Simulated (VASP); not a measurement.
Method: LDA (Ceperley-Alder, Perdew-Zunger), VASP's LDA PAW potentials (set 64) (plane waves; VASP).

The input files of a VASP run:

File KPOINTS:
```
Automatic mesh
0
Gamma
18 18 18
0 0 0
```

INCAR:
```
# general
SYSTEM =Sr
PREC   =Accurate
ENCUT  =400
LREAL  =.FALSE.
LASPH  =.TRUE.
NBANDS =27

# electronic loop
EDIFF  =1E-7
NELM   =100
ALGO   =Normal
LMAXMIX=4

# smearing
ISMEAR =0
SIGMA  =0.01

# output
LWAVE  =.FALSE.
LCHARG =.FALSE.
NEDOS  =1001

# other
LOPTICS=.TRUE.
CSHIFT =0.1
```

POSCAR:
```
Sr
1
    0.0000000000     2.8910951363     2.8910951363
    2.8910951363    -0.0000000000     2.8910951363
    2.8910951363     2.8910951363     0.0000000000
Sr
1
Direct
  0.0000000000   0.0000000000   0.0000000000
```

POTCAR, in this order: Sr_sv (LDA.64 set). Program: vasp_std.

What VASP printed:

File OUTCAR:
```
 ion  position               nearest neighbor table
   1  0.000  0.000  0.000-
  LATTYP: Found a face centered cubic cell.
 ALAT       =     5.7821902726
 Subroutine PRICEL returns:
 Original cell was already a primitive cell.
 Subroutine GETGRP returns: Found 48 space group operations
The static configuration has the point symmetry O_h .
The dynamic configuration has the point symmetry O_h .
 Subroutine INISYM returns: Found 48 space group operations
 Subroutine IBZKPT returns following result:
 Found    195 irreducible k-points:

 Following reciprocal coordinates:
            Coordinates               Weight
  0.000000  0.000000  0.000000      1.000000
  0.055556  0.000000  0.000000      8.000000
  0.111111  0.000000  0.000000      8.000000
  0.166667  0.000000  0.000000      8.000000
  0.222222  0.000000  0.000000      8.000000
  0.277778  0.000000  0.000000      8.000000
  0.333333  0.000000  0.000000      8.000000
  0.388889  0.000000  0.000000      8.000000
  0.444444  0.000000  0.000000      8.000000
  0.500000  0.000000  0.000000      4.000000
...
```

**OSZICAR**
```
       N       E                     dE             d eps       ncg     rms          rms(c)
DAV:   1     0.410899188936E+02    0.41090E+02   -0.34786E+03 10578   0.265E+02
DAV:   2    -0.839293201325E+00   -0.41929E+02   -0.40686E+02 13226   0.897E+01
DAV:   3    -0.188772994662E+01   -0.10484E+01   -0.10376E+01 13487   0.110E+01
DAV:   4    -0.190641501052E+01   -0.18685E-01   -0.18671E-01 12409   0.125E+00
DAV:   5    -0.190669433861E+01   -0.27933E-03   -0.27932E-03 12436   0.141E-01    0.121E+01
DAV:   6    -0.190110756228E+01    0.55868E-02   -0.54845E-03 13857   0.340E-01    0.688E+00
DAV:   7    -0.189751850893E+01    0.35891E-02   -0.92726E-03 15108   0.424E-01    0.240E-01
DAV:   8    -0.189744239816E+01    0.76111E-04   -0.28670E-04 17572   0.569E-02    0.512E-02
DAV:   9    -0.189745396059E+01   -0.11562E-04   -0.90343E-06 12543   0.113E-02    0.189E-02
DAV:  10    -0.189745566216E+01   -0.17016E-05   -0.28606E-06 15279   0.513E-03    0.509E-03
DAV:  11    -0.189745565140E+01    0.10763E-07   -0.11549E-07 10370   0.123E-03
   1 F= -.18974557E+01 E0= -.18974556E+01  d E =-.670629E-07
 imaginary and real dielectric function
```

### OUTCAR
```
------------------------ aborting loop because EDIFF is reached ----------------------------------------
  FORCE on cell =-STRESS in cart. coord.  units (eV):
  Direction    XX          YY          ZZ          XY          YZ          ZX
  --------------------------------------------------------------------------------------
  Total        0.0076274      0.0076274      0.0076274     -0.0000000     -0.0000000      0.0000000
  in kB        0.2528540      0.2528540      0.2528540     -0.0000000     -0.0000000      0.0000000
  external PRESSURE =       0.2528540 kB  Pullay stress =       0.0000000 kB
  volume of cell :       48.33
      direct lattice vectors                 reciprocal lattice vectors
     0.000000000  2.891095136  2.891095136    -0.172944845  0.172944845  0.172944845
     2.891095136  0.000000000  2.891095136     0.172944845 -0.172944845  0.172944845
     2.891095136  2.891095136  0.000000000     0.172944845  0.172944845 -0.172944845
 POSITION                                       TOTAL-FORCE (eV/Angst)
 -----------------------------------------------------------------------------------
      0.00000      0.00000      0.00000        -0.000000      0.000000      0.000000
 -----------------------------------------------------------------------------------
    total drift:                               -0.000000      0.000000     -0.000000
  FREE ENERGIE OF THE ION-ELECTRON SYSTEM (eV)
  ---------------------------------------------------
  free  energy   TOTEN  =        -1.8974556514 eV

  energy  without entropy=       -1.8974555843  energy(sigma->0) =       -1.89745562

 plasma frequency squared (from intraband transitions) (eV^2)
  --------------------------------------------------------------------------------------
       0.013       0.000       0.000
       0.000       0.013       0.000
       0.000       0.000       0.013

 plasma frequency squared (from interband transitions, int dw w eps(2)(w)) (eV^2)
  --------------------------------------------------------------------------------------
     261.290       0.000      -0.000      -0.000       0.000       0.000
      -0.000       0.000     261.290       0.000      -0.000       0.000
       0.000      -0.000      -0.000      -0.000     261.290       0.000
```
(Selected blocks of OUTCAR.)

Strontium is a metal, but compression brings the fcc phase close to a semimetal, and the LDA volume is already small. The 18×18×18 mesh with 0.01 eV smearing hardly samples the small Fermi surface that is left. The near-zero intraband plasma frequency is therefore not converged and no sign of a gap, and the low-frequency dielectric response isn't converged either.

The compound is Sr in the fcc structure. It was relaxed first, which changed the volume by -14 %.
